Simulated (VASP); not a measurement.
# CaRhO3: magnetic orders, part 2 of 3

Wanted: the lowest of several collinear orders of CaRhO3. The start is a computed cell from the Materials Project.

VASP 6.6.1, plane waves and PAW; the level of theory is named at each step.

Still holding for the runs below: The magnetic state follows from one typed start and may not be the lowest.

So far: Starting point; Magnetic order, 10 atoms, start order ferro.

## Step 2: Magnetic order, 10 atoms, start order ferro (continued)

Level of this step: PBEsol, DFT+U (Rh d 2 eV), spin-polarised, from parallel moments; plane waves and PAW (Ca_sv, Rh_pv, O) (VASP).

Spin density in the bc plane of the conventional cell at fractional x = 0.500, with atoms of Ca and Rh and O within 0.2 Å of it.

Ten even steps from '_' (-0.01 e/Å³) to '@' (0.44 e/Å³), each cell a mean:
```
______--==______________::**##..______________..::______
____::++::________________..::..________________________
____..::..______________________________________________
________________________________________________________
______________________----______________________________
______________________..::______________________________
______..________________________________________________
____..==::______________________________________________
____..==::______________..--++..________________________
______==++..____________::##@@::______________::==..____
______....________________++%%==..____________::==..____
__________________________::::__________________====____
________________________________________________::::____
________________________________________________________
______________________________::==..____________________
______________________________..::______________________
________________________________________________..______
__________________________..____________________==--____
__________________________--==::________________==--____
______----..______________**@@==..____________--++..____
```
Columns run along b (9.8 Å), rows up along c (7.3 Å), edges of the conventional cell, whose origin can differ from the input's. Atoms in or near the plane, at fractional coordinates: Ca at (0.75, 0.75), Ca at (0.25, 0.25), Rh at (0.50, 0.00), Rh at (0.50, 0.50), O at (0.42, 0.75), O at (0.58, 0.25), O at (0.13, 0.95), O at (0.87, 0.05), O at (0.13, 0.55), O at (0.87, 0.45).

Valence density in the bc plane of the conventional cell at fractional x = 0.500, with atoms of Ca and Rh and O within 0.2 Å of it. It is the smooth field of the valence electrons, not physical close to the nuclei.

Ten even steps from '0' (0.0 e/Å³) to '9' (9.1 e/Å³), each cell a mean:
```
0037620000004786100000001100
0036510000001342000000000000
0012100000001000000001000000
0000000000133100000134200000
0000000000267300000256410000
0000000000155200000255310000
0000000000011100000022100000
0013310000000111000000000000
0037620000002564100000000000
0026510000014997200000013200
0001100000004886200000047510
0000000000001332000000036410
0000000100000001000000012100
0000013420000012320000000000
0000025641000015741000000000
0000025531000014630000000000
0000002210000001110000000000
0000000000000111000000024200
0000000000002563100000047510
0013210000014997200000036410
```
Columns run along b (9.8 Å), rows up along c (7.3 Å), edges of the conventional cell, whose origin can differ from the input's. Atoms in or near the plane, at fractional coordinates: Ca at (0.75, 0.75), Ca at (0.25, 0.25), Rh at (0.50, 0.00), Rh at (0.50, 0.50), O at (0.42, 0.75), O at (0.58, 0.25), O at (0.13, 0.95), O at (0.87, 0.05), O at (0.13, 0.55), O at (0.87, 0.45).

The largest moment at the end is 0.56 μB, and the moments of the cell sum to 2.00 μB.

## Step 3: Magnetic order, 10 atoms, start order antiferro

This step: PBEsol, DFT+U (Rh d 2 eV), spin-polarised, from moments of both signs; plane waves and PAW (Ca_sv, Rh_pv, O) (VASP 6.6.1).

INCAR

```
SYSTEM = CaRhO3
PREC = Normal
ENCUT = 480
EDIFF = 1E-06
NELM = 150
ISMEAR = -1
SIGMA = 0.05
LREAL = .FALSE.
ALGO = Normal
GGA = PS
NBANDS = 53
ISPIN = 2
MAGMOM = 0 0 1 -1 0 0 0 0 0 0
LDAU = .TRUE.
LDAUTYPE = 2
LDAUL = -1 2 -1
LDAUU = 0 2 0
LDAUJ = 0 0 0
LDAUPRINT = 1
LASPH = .TRUE.
LMAXMIX = 4
LORBIT = 11
LWAVE = .FALSE.
LCHARG = .TRUE.
KPAR = 4
AMIX = 0.2
BMIX = 1E-04
AMIX_MAG = 0.8
BMIX_MAG = 1E-04
```

POSCAR

```
CaRhO3
1.0
    1.5565709103     -4.9009609359      0.0000000000
    1.5565709103      4.9009609359      0.0000000000
    0.0000000000      0.0000000000      7.2975860801
Ca Rh O
2 2 6
Direct
    0.7498370300      0.2501629700      0.2500000000
    0.2501629700      0.7498370300      0.7500000000
    0.0000000000      0.0000000000      0.5000000000
    0.0000000000      0.0000000000      0.0000000000
    0.0755089500      0.9244910500      0.2500000000
    0.9244910500      0.0755089500      0.7500000000
    0.3734113300      0.6265886700      0.4478044100
    0.6265886700      0.3734113300      0.5521955900
    0.3734113300      0.6265886700      0.0521955900
    0.6265886700      0.3734113300      0.9478044100
```

KPOINTS

```
Automatic mesh
0
Gamma
8 8 4
0 0 0
```

PAW data sets: Ca_sv, Rh_pv and O (PBE family, release 64).

Launch:

```bash
> mpirun -np 4 vasp_std
```

The log of the run:

```text
[banner, memory and clock lines left out]
running    4 mpi-ranks, on    1 nodes
 distrk:  each k-point on    1 cores,    4 groups
 distr:  one band on    1 cores,    1 groups

 POSCAR found type information on POSCAR CaRhO
 POSCAR found :  3 types and      10 ions
 [... a notice as in an earlier step ...]

 LDA part: xc-table for (Slater+PW92), standard interpolation
 POSCAR, INCAR and KPOINTS ok, starting setup
 FFT: planning ... GRIDC
 FFT: planning ... GRID_SOFT
 FFT: planning ... GRID
 WAVECAR not read
 entering main loop
       N       E                     dE             d eps       ncg     rms          rms(c)
DAV:   1     0.964934037416E+03    0.96493E+03   -0.46530E+04 13684   0.162E+03
DAV:   2     0.118348960981E+02   -0.95310E+03   -0.91913E+03 14349   0.498E+02
DAV:   3    -0.760757096341E+02   -0.87911E+02   -0.86744E+02 18504   0.143E+02
DAV:   4    -0.789234831276E+02   -0.28478E+01   -0.28373E+01 20003   0.228E+01
DAV:   5    -0.790404241660E+02   -0.11694E+00   -0.11688E+00 19919   0.349E+00    0.441E+01
DAV:   6    -0.658835753080E+02    0.13157E+02   -0.31794E+01 15229   0.347E+01    0.211E+01
DAV:   7    -0.660808165016E+02   -0.19724E+00   -0.44318E+00 14726   0.952E+00    0.192E+01
DAV:   8    -0.660880537428E+02   -0.72372E-02   -0.19960E-01 20596   0.247E+00    0.144E+01
DAV:   9    -0.661389729051E+02   -0.50919E-01   -0.13131E-01 15474   0.260E+00    0.541E+00
DAV:  10    -0.661409740416E+02   -0.20011E-02   -0.76346E-02 14695   0.205E+00    0.113E+00
DAV:  11    -0.661422022467E+02   -0.12282E-02   -0.98220E-03 16348   0.546E-01    0.591E-01
DAV:  12    -0.661419518364E+02    0.25041E-03   -0.12361E-03 15306   0.244E-01    0.292E-01
DAV:  13    -0.661418058482E+02    0.14599E-03   -0.12207E-03 15383   0.202E-01    0.119E-01
DAV:  14    -0.661418585026E+02   -0.52654E-04   -0.25398E-04 17484   0.895E-02    0.625E-02
DAV:  15    -0.661418692485E+02   -0.10746E-04   -0.60601E-05 16803   0.442E-02    0.398E-02
DAV:  16    -0.661418699514E+02   -0.70298E-06   -0.16995E-05 14230   0.209E-02    0.290E-02
DAV:  17    -0.661418702993E+02   -0.34792E-06   -0.68435E-06 13838   0.143E-02
   1 F= -.66141870E+02 E0= -.66127036E+02  d E =-.296681E-01  mag=     0.0000
```

Elapsed: 2.3 min, on 4 MPI ranks of Intel Xeon Platinum 8259CL at 2.50GHz (Skylake/Cascade Lake), shared host; peak memory 2.2 GiB; 9.2 min of CPU time.

OUTCAR, selected parts (step 3):

```text
 Found     63 irreducible k-points:

   NELECT =      86.0000    total number of electrons

atom =   3  type =  2  l = 2

 onsite density matrix

spin component  1

  0.5170  0.0000  0.0000  0.1282  0.0000
  0.0000  0.8148 -0.1753  0.0000  0.0240
  0.0000 -0.1753  0.6259  0.0000  0.0499
  0.1282  0.0000  0.0000  0.8750  0.0000
  0.0000  0.0240  0.0499  0.0000  0.9103

spin component  2

  0.4564  0.0000  0.0000  0.0008  0.0000
  0.0000  0.7748 -0.1565  0.0000  0.0370
  0.0000 -0.1565  0.5906  0.0000  0.0369
  0.0008  0.0000  0.0000  0.4922  0.0000
  0.0000  0.0370  0.0369  0.0000  0.9026

 occupancies and eigenvectors

  o =  0.4564  v =  0.0000  0.0000  0.0000  0.0000  0.0000 -0.9997  0.0000  0.0000  0.0227  0.0000      0.0000  0.0000  0.0000  0.0000  0.0000  0.0000  0.0000  0.0000  0.0000  0.0000
  o =  0.4758  v = -0.9521  0.0000  0.0000  0.3059  0.0000  0.0000  0.0000  0.0000  0.0000  0.0000      0.0000  0.0000  0.0000  0.0000  0.0000  0.0000  0.0000  0.0000  0.0000  0.0000
  o =  0.4923  v =  0.0000  0.0000  0.0000  0.0000  0.0000 -0.0227  0.0000  0.0000 -0.9997  0.0000      0.0000  0.0000  0.0000  0.0000  0.0000  0.0000  0.0000  0.0000  0.0000  0.0000
  o =  0.4949  v =  0.0000  0.0000  0.0000  0.0000  0.0000  0.0000  0.4967  0.8592  0.0000 -0.1229      0.0000  0.0000  0.0000  0.0000  0.0000  0.0000  0.0000  0.0000  0.0000  0.0000
  o =  0.5136  v =  0.0000  0.5064  0.8513  0.0000 -0.1376  0.0000  0.0000  0.0000  0.0000  0.0000      0.0000  0.0000  0.0000  0.0000  0.0000  0.0000  0.0000  0.0000  0.0000  0.0000
  o =  0.8604  v =  0.0000  0.0000  0.0000  0.0000  0.0000  0.0000 -0.8165  0.5106  0.0000  0.2693      0.0000  0.0000  0.0000  0.0000  0.0000  0.0000  0.0000  0.0000  0.0000  0.0000
  o =  0.9128  v =  0.0000  0.0000  0.0000  0.0000  0.0000  0.0000  0.2942 -0.0334  0.0000  0.9552      0.0000  0.0000  0.0000  0.0000  0.0000  0.0000  0.0000  0.0000  0.0000  0.0000
  o =  0.9137  v =  0.0000 -0.6130  0.2431  0.0000 -0.7518  0.0000  0.0000  0.0000  0.0000  0.0000      0.0000  0.0000  0.0000  0.0000  0.0000  0.0000  0.0000  0.0000  0.0000  0.0000
  o =  0.9162  v = -0.3059  0.0000  0.0000 -0.9521  0.0000  0.0000  0.0000  0.0000  0.0000  0.0000      0.0000  0.0000  0.0000  0.0000  0.0000  0.0000  0.0000  0.0000  0.0000  0.0000
  o =  0.9237  v =  0.0000 -0.6065  0.4650  0.0000  0.6449  0.0000  0.0000  0.0000  0.0000  0.0000      0.0000  0.0000  0.0000  0.0000  0.0000  0.0000  0.0000  0.0000  0.0000  0.0000

atom =   4  type =  2  l = 2

 onsite density matrix

spin component  1

  0.4564  0.0000  0.0000 -0.0008  0.0000
  0.0000  0.7748  0.1565  0.0000 -0.0370
  0.0000  0.1565  0.5906  0.0000  0.0369
 -0.0008  0.0000  0.0000  0.4922  0.0000
  0.0000 -0.0370  0.0369  0.0000  0.9026

spin component  2

  0.5170  0.0000  0.0000 -0.1282  0.0000
  0.0000  0.8148  0.1753  0.0000 -0.0240
  0.0000  0.1753  0.6259  0.0000  0.0499
 -0.1282  0.0000  0.0000  0.8750  0.0000
  0.0000 -0.0240  0.0499  0.0000  0.9103

 occupancies and eigenvectors

  o =  0.4564  v = -0.9997  0.0000  0.0000 -0.0227  0.0000  0.0000  0.0000  0.0000  0.0000  0.0000      0.0000  0.0000  0.0000  0.0000  0.0000  0.0000  0.0000  0.0000  0.0000  0.0000
  o =  0.4758  v =  0.0000  0.0000  0.0000  0.0000  0.0000 -0.9521  0.0000  0.0000 -0.3059  0.0000      0.0000  0.0000  0.0000  0.0000  0.0000  0.0000  0.0000  0.0000  0.0000  0.0000
  o =  0.4923  v = -0.0227  0.0000  0.0000  0.9997  0.0000  0.0000  0.0000  0.0000  0.0000  0.0000      0.0000  0.0000  0.0000  0.0000  0.0000  0.0000  0.0000  0.0000  0.0000  0.0000
  o =  0.4949  v =  0.0000 -0.4967  0.8592  0.0000 -0.1229  0.0000  0.0000  0.0000  0.0000  0.0000      0.0000  0.0000  0.0000  0.0000  0.0000  0.0000  0.0000  0.0000  0.0000  0.0000
  o =  0.5136  v =  0.0000  0.0000  0.0000  0.0000  0.0000  0.0000 -0.5064  0.8513  0.0000 -0.1376      0.0000  0.0000  0.0000  0.0000  0.0000  0.0000  0.0000  0.0000  0.0000  0.0000
  o =  0.8604  v =  0.0000  0.8165  0.5106  0.0000  0.2693  0.0000  0.0000  0.0000  0.0000  0.0000      0.0000  0.0000  0.0000  0.0000  0.0000  0.0000  0.0000  0.0000  0.0000  0.0000
  o =  0.9128  v =  0.0000 -0.2942 -0.0334  0.0000  0.9552  0.0000  0.0000  0.0000  0.0000  0.0000      0.0000  0.0000  0.0000  0.0000  0.0000  0.0000  0.0000  0.0000  0.0000  0.0000
  o =  0.9137  v =  0.0000  0.0000  0.0000  0.0000  0.0000  0.0000  0.6130  0.2431  0.0000 -0.7518      0.0000  0.0000  0.0000  0.0000  0.0000  0.0000  0.0000  0.0000  0.0000  0.0000
  o =  0.9162  v =  0.0000  0.0000  0.0000  0.0000  0.0000 -0.3059  0.0000  0.0000  0.9521  0.0000      0.0000  0.0000  0.0000  0.0000  0.0000  0.0000  0.0000  0.0000  0.0000  0.0000
  o =  0.9237  v =  0.0000  0.0000  0.0000  0.0000  0.0000  0.0000  0.6065  0.4650  0.0000  0.6449      0.0000  0.0000  0.0000  0.0000  0.0000  0.0000  0.0000  0.0000  0.0000  0.0000

 E-fermi :   5.2846

 spin component 1
 k-point     1 :       0.0000    0.0000    0.0000
  band No.  band energies     occupation
    ...
     39       3.9113      1.00000
     40       3.9453      1.00000
     41       4.0802      1.00000
     42       4.7671      0.99997
     43       5.1546      0.93081
     44       5.5669      0.00352
     45       7.4591      0.00000
     46       8.0160      0.00000
     47       8.3414      0.00000
     48       8.7570      0.00000
    ...

 k-point     2 :       0.1250    0.0000    0.0000
  band No.  band energies     occupation
    ...
     39       4.1730      1.00000
     40       4.3079      1.00000
     41       4.4049      1.00000
     42       4.6719      1.00000
     43       5.0214      0.99485
     44       5.5549      0.00447
     45       7.4159      0.00000
     46       7.8750      0.00000
     47       8.1313      0.00000
     48       8.8039      0.00000
    ...

 k-point     3 :       0.2500    0.0000    0.0000
  band No.  band energies     occupation
    ...
     39       4.2807      1.00000
     40       4.3220      1.00000
     41       4.5141      1.00000
     42       4.5852      1.00000
     43       4.7620      0.99997
     44       5.6119      0.00143
     45       7.3582      0.00000
     46       7.6629      0.00000
     47       7.8767      0.00000
     48       8.9797      0.00000
    ...

 k-point     4 :       0.3750    0.0000    0.0000
  band No.  band energies     occupation
    ...
     39       3.8515      1.00000
     40       3.9097      1.00000
     41       4.1052      1.00000
     42       4.1426      1.00000
     43       4.8996      0.99955
     44       5.7950      0.00004
     45       7.3526      0.00000
     46       7.5373      0.00000
     47       7.7622      0.00000
     48       9.2456      0.00000
    ...

  Total       -2.3017491     -1.8587527     -3.7426941      0.0000000      0.0000000      0.0000000
  in kB      -33.1214385    -26.7468609    -53.8561794      0.0000000      0.0000000      0.0000000
  external PRESSURE =     -37.9081596 kB  Pullay stress =       0.0000000 kB

 POSITION                                       TOTAL-FORCE (eV/Angst)
 -----------------------------------------------------------------------------------
      1.55657     -2.44888      1.82440         0.000000     -0.082229     -0.000000
      1.55657      2.44888      5.47319         0.000000      0.082229      0.000000
      0.00000      0.00000      3.64879         0.000000      0.000000      0.000000
      0.00000      0.00000      0.00000         0.000000      0.000000      0.000000
      1.55657      4.16083      1.82440         0.000000      0.162436      0.000000
      1.55657     -4.16083      5.47319         0.000000     -0.162436      0.000000
      1.55657      1.24081      3.26789         0.000000     -0.029549      0.089714
      1.55657     -1.24081      4.02969         0.000000      0.029549     -0.089714
      1.55657      1.24081      0.38090         0.000000     -0.029549     -0.089714
      1.55657     -1.24081      6.91668         0.000000      0.029549      0.089714
 -----------------------------------------------------------------------------------
    total drift:                                0.000000      0.000000      0.000000

  FREE ENERGIE OF THE ION-ELECTRON SYSTEM (eV)
  ---------------------------------------------------
  free  energy   TOTEN  =       -66.1418702993 eV

  energy  without entropy=      -66.1122021877  energy(sigma->0) =      -66.12703624

 total charge
# of ion       s       p       d       tot
------------------------------------------
    1        2.033   5.870   0.294   8.197
    2        2.033   5.870   0.294   8.197
    3        0.377   6.390   6.909  13.676
    4        0.377   6.390   6.909  13.676
    5        1.564   3.424   0.000   4.988
    6        1.564   3.424   0.000   4.988
    7        1.561   3.401   0.000   4.962
    8        1.561   3.401   0.000   4.962
    9        1.561   3.401   0.000   4.962
   10        1.561   3.401   0.000   4.962
--------------------------------------------------
tot         14.191  44.973  14.405  73.570

 magnetization (x)
# of ion       s       p       d       tot
------------------------------------------
    1        0.000   0.000   0.000   0.000
    2        0.000   0.000   0.000   0.000
    3        0.002   0.003   0.526   0.531
    4       -0.002  -0.003  -0.526  -0.531
    5        0.000   0.000   0.000   0.000
    6        0.000   0.000   0.000   0.000
    7        0.001   0.068   0.000   0.069
    8        0.001   0.068   0.000   0.069
    9       -0.001  -0.068   0.000  -0.069
   10       -0.001  -0.068   0.000  -0.069
--------------------------------------------------
tot          0.000   0.000   0.000   0.000

[... 9 parts as in an earlier step ...]

[... 4 further parts left out ...]
```

Numbers from this step:

| Property | Result |
| --- | --- |
| electronic cycles | 17 |
| free energy (TOTEN) | -66.1419 eV |
| energy at zero smearing | -66.1270 eV |
| Fermi energy | 5.285 eV |

Spin moment in the PAW sphere by atom:

```
atom  spin moment in the PAW sphere (μB)
 Ca1                               0.000
 Ca2                               0.000
 Rh3                               0.531
 Rh4                              -0.531
  O5                               0.000
  O6                               0.000
  O7                               0.069
  O8                               0.069
  O9                              -0.069
 O10                              -0.069
```

Force by atom:

```
atom  x (eV/Å)  y (eV/Å)  z (eV/Å)   size
 Ca1     0.000    -0.082     0.000  0.082
 Ca2     0.000     0.082     0.000  0.082
 Rh3     0.000     0.000     0.000  0.000
 Rh4     0.000     0.000     0.000  0.000
  O5     0.000     0.162     0.000  0.162
  O6     0.000    -0.162     0.000  0.162
  O7     0.000    -0.030     0.090  0.094
  O8     0.000     0.030    -0.090  0.094
  O9     0.000    -0.030    -0.090  0.094
 O10     0.000     0.030     0.090  0.094
```

Spin density in the bc plane of the conventional cell at fractional x = 0.500, with atoms of Ca and Rh and O within 0.2 Å of it.

Ten even steps from '0' (-0.38 e/Å³) to '9' (0.40 e/Å³), each cell a mean:
```
4446654444445885444444555544
4457544444445565444444455444
4455544444444444444444444444
4445544444444444444444444444
4444444444444444444444444444
4444444444444444444444444444
4444444444444444444444444444
4442444444444444444444444444
4443444444444224444444444444
4443244444444103444444433444
4444444444444203444444432444
4444444444444434444444443344
4444444444444444444444443444
4444444444444444444444444444
4444444444444444444444444444
4444444444444444444444444444
4444444444444444444444455544
4444444444444554444444456654
4445554444444675544444456644
4446654444445896544444567544
```
Columns run along b (9.8 Å), rows up along c (7.3 Å), edges of the conventional cell, whose origin can differ from the input's. Atoms in or near the plane, at fractional coordinates: Ca at (0.75, 0.75), Ca at (0.25, 0.25), Rh at (0.50, 0.00), Rh at (0.50, 0.50), O at (0.42, 0.75), O at (0.58, 0.25), O at (0.13, 0.95), O at (0.87, 0.05), O at (0.13, 0.55), O at (0.87, 0.45).

Valence density in the bc plane of the conventional cell at fractional x = 0.500, with atoms of Ca and Rh and O within 0.2 Å of it. It is the smooth field of the valence electrons, not physical close to the nuclei.

Ten even steps from '0' (0.0 e/Å³) to '9' (9.1 e/Å³), each cell a mean:
```
0037620000004796100000011100
0036510000001342000000000000
0012100000001000000001000000
0000000000133100000134200000
0000000000267300000256410000
0000000000155200000255310000
0000000000011100000022100000
0013310000000111000000000000
0037620000002564100000000000
0026510000014997200000013200
0001100000004886200000047510
0000000000001332000000036410
0000000100000001000000012100
0000013420000012320000000000
0000025641000015741000000000
0000025531000014630000000000
0000002210000001110000000000
0000000000000111000000024200
0000000000002663100000047510
0013210000014997200000036410
```
Columns run along b (9.8 Å), rows up along c (7.3 Å), edges of the conventional cell, whose origin can differ from the input's. Atoms in or near the plane, at fractional coordinates: Ca at (0.75, 0.75), Ca at (0.25, 0.25), Rh at (0.50, 0.00), Rh at (0.50, 0.50), O at (0.42, 0.75), O at (0.58, 0.25), O at (0.13, 0.95), O at (0.87, 0.05), O at (0.13, 0.55), O at (0.87, 0.45).

The largest moment at the end is 0.53 μB, and the moments of the cell sum to 0.00 μB.

[end of part 2 of 3]

[Lines on the potential files, build, host, timing and source positions are cut from VASP's logs without a mark.]

[Logs are printed without paths, hosts, clocks, repeated set-up lines and the standing remarks that a program may print on its own settings, such as how far it seeks lower states.]

[Hosts, paths, dates, database ids (printed as entryN), source tags and the programs' standing remarks are cut or masked in the printed files.]

[Runs that stopped without an error message from VASP are left out.]

[In band tables of VASP the shares of atoms and orbitals are scaled to a sum of 1 inside the atoms' spheres.]
